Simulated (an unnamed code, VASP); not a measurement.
# WSeS (WSSe monolayer): VASP beside the unnamed code

One calculation is typed for both programs; each brings its own data sets and cutoff. How far apart do they land?

Method: plane waves, with VASP 6.6.1 beside it; band structure at PBE and single point at PBE, in the unnamed code.

## Step 1: The structure

The cell holds 3 atoms: 1 W, 1 S and 1 Se. Its edges and angles: a = 3.252 Å, b = 3.252 Å, c = 11.000 Å, α = 90.0°, β = 90.0°, γ = 120.0°. Vacuum lies along c.

As a file:

```cif
data_structure
_symmetry_space_group_name_H-M 'P 1'
_symmetry_Int_Tables_number 1
_cell_length_a 3.2525
_cell_length_b 3.2525
_cell_length_c 11.0000
_cell_angle_alpha 90.000
_cell_angle_beta 90.000
_cell_angle_gamma 120.000
_cell_volume 100.78
loop_
_atom_site_label
_atom_site_type_symbol
_atom_site_fract_x
_atom_site_fract_y
_atom_site_fract_z
_atom_site_occupancy
W1 W 0.33333 0.66667 0.50537 1
S2 S 0.66667 0.33333 0.64476 1
Se3 Se 0.66667 0.33333 0.34987 1
```

## Step 2: VASP: band structure, PBE

The same path points are solved in both programs, so levels can be compared one by one.

Lines of VASP's logs that name or quote its potential files are left out.

INCAR

```
SYSTEM = WSeS
PREC = Accurate
ENCUT = 340
EDIFF = 1E-08
NELM = 100
ISMEAR = 0
SIGMA = 0.01
LREAL = .FALSE.
ALGO = Normal
GGA = PE
NBANDS = 19
LASPH = .TRUE.
LORBIT = 11
LWAVE = .TRUE.
LCHARG = .FALSE.
KPAR = 8
```

POSCAR

```
WSeS
1.0
    3.2525000000      0.0000000000      0.0000000000
   -1.6262500000      2.8167476258      0.0000000000
    0.0000000000      0.0000000000     11.0000000000
W S Se
1 1 1
Direct
    0.3333333333      0.6666666667      0.5053739765
    0.6666666667      0.3333333333      0.6447587873
    0.6666666667      0.3333333333      0.3498672362
```

KPOINTS

```
Automatic mesh
0
Gamma
9 9 1
0 0 0
```

KPOINTS_OPT

```
Line mode
12
Line-mode
Reciprocal
  0.00000000   0.00000000   0.00000000 GAMMA
  0.50000000   0.00000000   0.00000000 M

  0.50000000   0.00000000   0.00000000 M
  0.33333333   0.33333333   0.00000000 K

  0.33333333   0.33333333   0.00000000 K
  0.00000000   0.00000000   0.00000000 GAMMA

  0.00000000   0.00000000   0.00000000 GAMMA
  0.00000000   0.00000000   0.50000000 A

  0.00000000   0.00000000   0.50000000 A
  0.50000000   0.00000000   0.50000000 L

  0.50000000   0.00000000   0.50000000 L
  0.33333333   0.33333333   0.50000000 H

  0.33333333   0.33333333   0.50000000 H
  0.00000000   0.00000000   0.50000000 A

  0.50000000   0.00000000   0.50000000 L
  0.50000000   0.00000000   0.00000000 M

  0.33333333   0.33333333   0.00000000 K
  0.33333333   0.33333333   0.50000000 H
```

Potentials, in the order of the species: W_sv_GW, S_GW and Se_GW (PBE family, release 64).

Started as:

```
mpirun -np 8 vasp_std
```

Numbers of over 12 decimals in the logs are rounded to 6 here.

What it wrote:

```text
[banner, memory and clock lines left out]
running    8 mpi-ranks, on    1 nodes
 distrk:  each k-point on    1 cores,    8 groups
 distr:  one band on    1 cores,    1 groups

 POSCAR found type information on POSCAR W S Se
 POSCAR found :  3 types and       3 ions
|                                                                             |
|           W    W    AA    RRRRR   N    N  II  N    N   GGGG   !!!           |
|           W    W   A  A   R    R  NN   N  II  NN   N  G    G  !!!           |
|           W    W  A    A  R    R  N N  N  II  N N  N  G       !!!           |
|           W WW W  AAAAAA  RRRRR   N  N N  II  N  N N  G  GGG   !            |
|           WW  WW  A    A  R   R   N   NN  II  N   NN  G    G                |
|           W    W  A    A  R    R  N    N  II  N    N   GGGG   !!!           |
|                                                                             |
|     For optimal performance we recommend to set                             |
|       NCORE = 2 up to number-of-cores-per-socket                            |
|     NCORE specifies how many cores store one orbital (NPAR=cpu/NCORE).      |
|     This setting can greatly improve the performance of VASP for DFT.       |
|     The default, NCORE=1 might be grossly inefficient on modern             |
|     multi-core architectures or massively parallel machines. Do your        |
|     Unfortunately you need to use the default for GW and RPA                |
|     calculations (for HF NCORE is supported but not extensively tested      |
|     yet).                                                                   |
|                                                                             |

 LDA part: xc-table for (Slater+PW92), standard interpolation
 POSCAR, INCAR and KPOINTS ok, starting setup
 FFT: planning ... GRIDC
 FFT: planning ... GRID_SOFT
 FFT: planning ... GRID
 WAVECAR not read
 entering main loop
       N       E                     dE             d eps       ncg     rms          rms(c)
DAV:   1     0.161755871754E+03    0.16176E+03   -0.11725E+04   568   0.854E+02
DAV:   2    -0.174853296123E+02   -0.17924E+03   -0.17760E+03   656   0.252E+02
DAV:   3    -0.270604175237E+02   -0.95751E+01   -0.95283E+01   645   0.621E+01
DAV:   4    -0.272155330534E+02   -0.15512E+00   -0.15484E+00   727   0.714E+00
DAV:   5    -0.272168647065E+02   -0.13317E-02   -0.13316E-02   633   0.523E-01    0.710E+01
DAV:   6    -0.249637421805E+02    0.22531E+01   -0.14329E+01   512   0.177E+01    0.701E+01
DAV:   7    -0.247117893495E+02    0.25195E+00   -0.19754E+00   541   0.693E+00    0.284E+01
DAV:   8    -0.246742378081E+02    0.37552E-01   -0.20371E-01   570   0.260E+00    0.862E+00
DAV:   9    -0.246698903416E+02    0.43475E-02   -0.16365E-02   618   0.777E-01    0.584E-01
DAV:  10    -0.246686057587E+02    0.12846E-02   -0.47264E-03   597   0.411E-01    0.805E-02
DAV:  11    -0.246682729307E+02    0.33283E-03   -0.61934E-04   598   0.126E-01    0.187E-01
DAV:  12    -0.246681475182E+02    0.12541E-03   -0.53052E-04   583   0.929E-02    0.376E-02
DAV:  13    -0.246683213505E+02   -0.17383E-03   -0.29778E-04   543   0.772E-02    0.391E-02
DAV:  14    -0.246683852988E+02   -0.63948E-04   -0.56966E-05   520   0.407E-02    0.404E-02
DAV:  15    -0.246683916902E+02   -0.63914E-05   -0.78983E-06   531   0.168E-02    0.858E-03
DAV:  16    -0.246683939793E+02   -0.22891E-05   -0.13646E-06   551   0.616E-03    0.224E-03
DAV:  17    -0.246683951158E+02   -0.11365E-05   -0.33292E-07   585   0.266E-03    0.327E-03
DAV:  18    -0.246683951564E+02   -0.40624E-07   -0.54174E-08   529   0.130E-03    0.900E-04
DAV:  19    -0.246683951584E+02   -0.20204E-08   -0.11062E-08   425   0.562E-04
   1 F= -.24668395E+02 E0= -.24668395E+02  d E =-.146217E-15
 Start KPOINTS_OPT (optional k-point list driver)
k-point batch [1-12\108]
       N       E                     dE             ncg
DAV:   1    -0.285447034896E+04   -0.72200E+04      592
DAV:   2    -0.505674923263E+04   -0.22023E+04      692
DAV:   3    -0.519352027802E+04   -0.13677E+03      629
DAV:   4    -0.519630584450E+04   -0.27856E+01      644
DAV:   5    -0.519636520771E+04   -0.59363E-01      612
DAV:   6    -0.519636761765E+04   -0.24099E-02      676
DAV:   7    -0.519636777274E+04   -0.15509E-03      631
DAV:   8    -0.519636778591E+04   -0.13165E-04      644
DAV:   9    -0.519636778595E+04   -0.43642E-07      541
DAV:  10    -0.519636778595E+04    0.14643E-09      460
[...]
k-point batch [97-108\108]
       N       E                     dE             ncg
DAV:   1    -0.339333647855E+04   -0.13745E+05      616
DAV:   2    -0.518237958102E+04   -0.17890E+04      760
DAV:   3    -0.526202228448E+04   -0.79643E+02      600
DAV:   4    -0.526364877058E+04   -0.16265E+01      627
DAV:   5    -0.526368429340E+04   -0.35523E-01      589
DAV:   6    -0.526368582932E+04   -0.15359E-02      671
DAV:   7    -0.526368583388E+04   -0.45671E-05      597
DAV:   8    -0.526368583395E+04   -0.63706E-07      645
DAV:   9    -0.526368583395E+04    0.77671E-09      490
 writing wavefunctions
```

Hardware: 8 MPI ranks of AMD EPYC 7R43 (Zen 3), shared host.

OUTCAR, selected parts (step 2):

```text
ion  position               nearest neighbor table
   1  0.333  0.667  0.505-   2 2.42   2 2.42   2 2.42   3 2.54   3 2.54   3 2.54
   2  0.667  0.333  0.645-   1 2.42   1 2.42   1 2.42
   3  0.667  0.333  0.350-   1 2.54   1 2.54   1 2.54

  LATTYP: Found a hexagonal cell.
 ALAT       =     3.2525000000
 C/A-ratio  =     3.3820138355

 Subroutine GETGRP returns: Found  6 space group operations
 (whereof  6 operations were pure point group operations)

The static configuration has the point symmetry C_3v.

 Found     12 irreducible k-points:

   k-points           NKPTS =     12   k-points in BZ     NKDIM =     12   number of bands    NBANDS=     19

   dimension x,y,z NGX =    20 NGY =   20 NGZ =   70
   dimension x,y,z NGXF=    40 NGYF=   40 NGZF=  140

   ENCUT  =  340.0 eV  24.99 Ry    5.00 a.u.   4.89  4.89 16.54*2*pi/ulx,y,z

   NELECT =      26.0000    total number of electrons

 k-points in reciprocal lattice and weights: Automatic mesh
   0.00000000  0.00000000  0.00000000       0.012
   0.11111111  0.00000000  0.00000000       0.074
   0.22222222 -0.00000000  0.00000000       0.074
   0.33333333  0.00000000  0.00000000       0.074
   0.44444444 -0.00000000  0.00000000       0.074
   0.11111111  0.11111111  0.00000000       0.074
   0.22222222  0.11111111  0.00000000       0.148
   0.33333333  0.11111111  0.00000000       0.148
   0.44444444  0.11111111  0.00000000       0.074
   0.22222222  0.22222222  0.00000000       0.074
   0.33333333  0.22222222  0.00000000       0.148
   0.33333333  0.33333333  0.00000000       0.025

 average (electrostatic) potential at core
       1 -95.3891       2 -93.2891       3 -56.7932

 E-fermi :   1.4841

 k-point     1 :       0.0000    0.0000    0.0000
  band No.  band energies     occupation
    ...
      9      -1.2722      2.00000
     10      -0.7489      2.00000
     11       0.1518      2.00000
     12       0.1518      2.00000
     13       1.3714      2.00000
     14       4.3330      0.00000
     15       4.3330      0.00000
     16       4.5842      0.00000
     17       4.5842      0.00000
     18       5.7559      0.00000
    ...

 k-point     2 :       0.1111    0.0000    0.0000
  band No.  band energies     occupation
    ...
      9      -1.1413      2.00000
     10      -1.0737      2.00000
     11      -0.0891      2.00000
     12       0.1380      2.00000
     13       1.2770      2.00000
     14       3.9542      0.00000
     15       4.1725      0.00000
     16       4.3361      0.00000
     17       4.7034      0.00000
     18       6.2102      0.00000
    ...

 k-point     3 :       0.2222   -0.0000    0.0000
  band No.  band energies     occupation
    ...
      9      -1.9407      2.00000
     10      -1.0957      2.00000
     11      -0.2573      2.00000
     12      -0.1513      2.00000
     13       0.7990      2.00000
     14       3.4897      0.00000
     15       3.9889      0.00000
     16       4.3610      0.00000
     17       5.3110      0.00000
     18       6.8788      0.00000
    ...

  Total       -0.5199459     -0.5199459     -0.3521728     -0.0000000      0.0000000      0.0000000
  in kB       -8.2662940     -8.2662940     -5.5989740     -0.0000000      0.0000000      0.0000000
  external PRESSURE =      -7.3771873 kB  Pullay stress =       0.0000000 kB

  energy-cutoff  :      340.00
  volume of cell :      100.78
      direct lattice vectors                 reciprocal lattice vectors
     3.252500000  0.000000000  0.000000000     0.307455803  0.177509691  0.000000000
    -1.626250000  2.816747626  0.000000000     0.000000000  0.355019382  0.000000000
     0.000000000  0.000000000 11.000000000     0.000000000  0.000000000  0.090909091

 POSITION                                       TOTAL-FORCE (eV/Angst)
 -----------------------------------------------------------------------------------
     -0.00000      1.87783      5.55911         0.000000     -0.000000     -0.009660
      1.62625      0.93892      7.09235        -0.000000     -0.000000      0.084090
      1.62625      0.93892      3.84854        -0.000000      0.000000     -0.074430
 -----------------------------------------------------------------------------------
    total drift:                                0.000001     -0.000000     -0.000594

  FREE ENERGIE OF THE ION-ELECTRON SYSTEM (eV)
  ---------------------------------------------------
  free  energy   TOTEN  =       -24.6683951584 eV

  energy  without entropy=      -24.6683951584  energy(sigma->0) =      -24.66839516

 total charge
# of ion       s       p       d       f       tot
--------------------------------------------------
    1        3.015   6.020   3.036   0.053  12.123
    2        1.345   2.320   0.075   0.000   3.740
    3        1.467   2.310   0.068   0.000   3.845
--------------------------------------------------
tot          5.827  10.650   3.179   0.053  19.708

[... 3 further parts left out ...]
```

## Step 3: unnamed code: band structure, PBE

The unnamed code runs on its default PAW (the set named soft_2) files.

The same cell, functional, mesh and smearing now go to the unnamed code, which takes its cutoff from its data sets.

input.yaml

```yaml
crystal:
  lattice:
    - [3.2525, 0.0, 0.0]
    - [-1.62625, 2.8167476258, 0.0]
    - [0.0, 0.0, 11.0]
  atoms:
    - { symbol: W, position: [0.3333333333, 0.6666666667, 0.5053739765] }
    - { symbol: S, position: [0.6666666667, 0.3333333333, 0.6447587873] }
    - { symbol: Se, position: [0.6666666667, 0.3333333333, 0.3498672362] }
hamiltonian:
  xc: pbe
  pseudopotentials: { kind: paw }
kpoints:
  mp_grid: { grid: [9, 9, 1] }
  band_path:
    path:
      - [0.0, 0.0, 0.0]
      - [0.13636, 0.0, 0.0]
      - [0.31818, 0.0, 0.0]
      - [0.5, 0.0, 0.0]
      - [0.4697, 0.06061, 0.0]
      - [0.40909, 0.18182, 0.0]
      - [0.34848, 0.30303, 0.0]
      - [0.33333, 0.33333, 0.0]
      - [0.30303, 0.30303, 0.0]
      - [0.18182, 0.18182, 0.0]
      - [0.06061, 0.06061, 0.0]
      - [0.0, 0.0, 0.0]
      - [0.0, 0.0, 0.18182]
      - [0.0, 0.0, 0.36364]
      - [0.0, 0.0, 0.5]
      - [0.13636, 0.0, 0.5]
      - [0.31818, 0.0, 0.5]
      - [0.5, 0.0, 0.5]
      - [0.4697, 0.06061, 0.5]
      - [0.40909, 0.18182, 0.5]
      - [0.34848, 0.30303, 0.5]
      - [0.33333, 0.33333, 0.5]
      - [0.30303, 0.30303, 0.5]
      - [0.18182, 0.18182, 0.5]
      - [0.06061, 0.06061, 0.5]
      - [0.5, 0.0, 0.5]
      - [0.5, 0.0, 0.31818]
      - [0.5, 0.0, 0.13636]
      - [0.5, 0.0, 0.0]
      - [0.33333, 0.33333, 0.13636]
      - [0.33333, 0.33333, 0.31818]
      - [0.33333, 0.33333, 0.5]
    npoints: 1
scf:
  occupations: { method: gaussian, width: 0.01 }
  n_extra_bands: 7
output:
  forces: true
  eigenvalues: true
  write_density: true
  write_potential: true
  elf: true
  volumetric_format: npy
```

Started as:

```
dft run input.yaml --threads 2 --pin off --max-ram 4608MiB --backend cpu --events-out ev --progress --plain --runs-dir out
```

What it wrote:

```text
scf.n_extra_bands = 7 over 18 filled bands (N_el = 36.0): the run solves 25 bands
Engine: dft, aarch64-unknown-linux-gnu
Pseudopotentials: kind: paw
Pseudopotential: W, paw, valence charge 14, recommended cutoff 420 eV (normal), W.paw
Pseudopotential: S, paw, valence charge 6, recommended cutoff 420 eV (normal), S.paw
Pseudopotential: Se, paw, valence charge 16, recommended cutoff 420 eV (normal), Se.paw
Functional definition: PBE
  parameter kappa = 0.804
  parameter beta = 0.066725
  exchange = pbe_x(kappa = kappa, mu = beta*pi^2/3)
  correlation = pbe_c(beta = beta)
Crystal: 3 atoms, lattice volume = 100.776 Å³
Basis set: ecut = 420 eV, 2005 PW (Γ), exchange–correlation on 48×48×150 points (8 copies of the dense FFT grid, shifted against one another)
Bands: 25, of which v1, the nominal top of the filled ones, is band 18 counted from 1 (17 counted from 0)
Symmetry: 6 space group operations
Space group: P3m1 (ITA 156), of the structure as read, at distance tolerance 4.7e-5 Å
k-points: 12 of 81 (time reversal used)
Non-local potential: W, projectors of the file, l = 0: 3, l = 1: 2, l = 2: 2, l = 3: 1
Non-local potential: S, projectors of the file, l = 0: 2, l = 1: 2, l = 2: 2
Non-local potential: Se, projectors of the file, l = 0: 2, l = 1: 2, l = 2: 3, l = 3: 1
PAW form: soft (Blöchl's): semilocal exchange-correlation on the pseudo side does not see the compensation charge
PAW one-centre angular grid: W, 590 points (default); XC on 64 Gauss nodes
PAW one-centre angular grid: S, 110 points (default); XC on 64 Gauss nodes
PAW one-centre angular grid: Se, 590 points (default); XC on 64 Gauss nodes
Initial density: superposition of atomic densities (neutral atoms: chi_scale 0, normalization atom), corrected by the library's trained network
Initial wavefunctions: pseudopotential atomic-orbital guess
Functional: x = pbe(κ = 0.804, μ = 0.219515), c = pbe(β = 0.066725)
SCF iter   1: F=—  HF=-16758.013813 eV  |F-HF|=—  |Δ(HF+E_count)|=         —  Δρ=3.85e-3  dr2=1.06e-2  ethr=1.77e-3  ⟨swp⟩=8.2  Hψ=1685  notcnv=0
preconditioner: auto → none  [insulator: Δε(μ)=1.697 eV  Ē_g=10.052 eV  σ=0.010 eV  W_gap=1.00  n_scr=14 (ndim 8)  ℏωp=15.7 eV  f_vac=0.428  D(μ)=0.00/eV (n_scr^D=0)  ε∞_Penn≈3.4]
SCF iter   2: F=—  HF=-16758.021229 eV  |F-HF|=—  |Δ(HF+E_count)|=   7.42e-3  Δρ=2.99e-3  dr2=2.83e-2  ethr=2.94e-5  ⟨swp⟩=3.2  Hψ=637  notcnv=0  defer=27
SCF iter   3: F=—  HF=-16758.019169 eV  |F-HF|=—  |Δ(HF+E_count)|=   2.06e-3  Δρ=1.77e-3  dr2=6.87e-3  ethr=2.94e-5  ⟨swp⟩=3.0  Hψ=460  notcnv=0  defer=27
SCF iter   4: F=—  HF=-16758.019711 eV  |F-HF|=—  |Δ(HF+E_count)|=   5.42e-4  Δρ=8.62e-4  dr2=1.33e-3  ethr=1.91e-5  ⟨swp⟩=2.3  Hψ=363  notcnv=0  defer=27
SCF iter   5: F=—  HF=-16758.019735 eV  |F-HF|=—  |Δ(HF+E_count)|=   2.40e-5  Δρ=3.33e-4  dr2=7.45e-5  ethr=3.70e-6  ⟨swp⟩=2.3  Hψ=406  notcnv=0  defer=27
SCF iter   6: F=—  HF=-16758.019726 eV  |F-HF|=—  |Δ(HF+E_count)|=   9.44e-6  Δρ=1.32e-4  dr2=6.24e-6  ethr=2.07e-7  ⟨swp⟩=2.0  Hψ=403  notcnv=0  defer=27
SCF iter   7: F=—  HF=-16758.019734 eV  |F-HF|=—  |Δ(HF+E_count)|=   8.14e-6  Δρ=2.68e-5  dr2=3.02e-7  ethr=1.73e-8  ⟨swp⟩=2.0  Hψ=419  notcnv=0  defer=27
SCF iter   8: F=-16758.019734 eV  HF=-16758.019734 eV  |F-HF|=1.76e-8  |Δ(HF+E_count)|=   4.30e-7  Δρ=4.32e-6  dr2=8.70e-9  ethr=2.78e-10  ⟨swp⟩=17.2  Hψ=2405  notcnv=0
SCF 1 converged in 8 iterations: F = -16758.019734 eV  dr2 = 8.70e-9
  greatest PAW one-centre occupation: 1.000 electrons in one spin orbital (limit 2), on the Se atom at site 2 (counted from 0), in its partial waves of l = 2
NSCF: frozen V_eff on 32 k-points
WARN: The output density's exchange-correlation potential varies sharply where the density is thin. Do not read a vacuum level from v_tot or v_xc, or from such a field of the output density. On a cell that repeats whose density bears no net charge and no dipole along the vacuum's axis use v_es (v_loc + v_h of the components); under efield.dipole_correction with no amplitude use v_es + v_field, which holds any externa [...]
SCF converged after 8 iterations
Free energy (F): -16758.019734 eV
Harris-Foulkes:  -16758.019734 eV  (|F-HF|=1.76e-8)
Internal energy: -16758.019734 eV  (E = F + TS)
E sigma→0 (E₀):  -16758.019734 eV
Fermi energy:    5.222739 eV
--- Per-component energies (eV) ---
  E_band       = -789.334258
  E_kinetic    = 676.494763
  E_local      = -11344.364847  (includes V_loc(G=0)·N_el)
  E_nonlocal   = -566.414050
  E_hartree    = 5390.702737
  E_xc         = -468.712904
  E_vxc        = -425.035327  (∫ρ·V_xc dr)
  E_paw        = -11074.250181  (= ΣΔE_a)
  E_vpaw       = 88.581390  (= ΣTr[D̂ρ^β])
  E_aug_tail   = -0.000665  (compensation charges beyond the density's cutoff)
  E_ewald      = 628.525412
  E_smearing   = -0.000000  (= −TS)
  E_closure    = -0.000000  (closes the sum)
  Σ components = -16758.019734   (vs F -16758.019734, Δ=0.00e0)
--- Forces (eV/Å), atoms counted from 1 ---
  atom   1  W      0.00000000     0.00000000    -0.01569893
  atom   2  S      0.00000000    -0.00000000     0.06287796
  atom   3  Se     0.00000000    -0.00000000    -0.04719503
  max |Σ_I F_I| component: 1.60e-5 eV/Å
--- Band table (eV; the first three rows and the last of 12) ---
  k-point 0: bands = [... 14 lower, 2.1965, 3.0999, 3.0999, 4.3187, 7.2839, 7.2839, 7.5291, 7.5291, ... 3 higher]
  k-point 1: bands = [... 14 lower, 1.8734, 2.8591, 3.0844, 4.2244, 6.9017, 7.1234, 7.2845, 7.6512, ... 3 higher]
  k-point 2: bands = [... 14 lower, 1.8513, 2.6913, 2.7934, 3.7465, 6.4382, 6.9371, 7.3127, 8.2599, ... 3 higher]
  k-point 11: bands = [... 14 lower, 0.5948, 1.1467, 2.0779, 4.3783, 6.0672, 7.4993, 8.1360, 9.5709, ... 3 higher]
```

Wall time 6.6 s (2 threads of Arm Neoverse N1, shared host); peak memory 0.34 GiB.

The column dr2 measures how far the density is from self-consistency, as an energy; F and HF (Harris–Foulkes) agree once it is small.

(Part 1 of 2 ends here.)

[Lines on the potential files, build, host, timing and source positions are cut from VASP's logs without a mark.]

[Logs are printed without paths, hosts, clocks, repeated set-up lines and the standing remarks that a program may print on its own settings, such as how far it seeks lower states.]

[Hosts, paths, dates, database ids (printed as entryN), source tags and the programs' standing remarks are cut or masked in the printed files.]
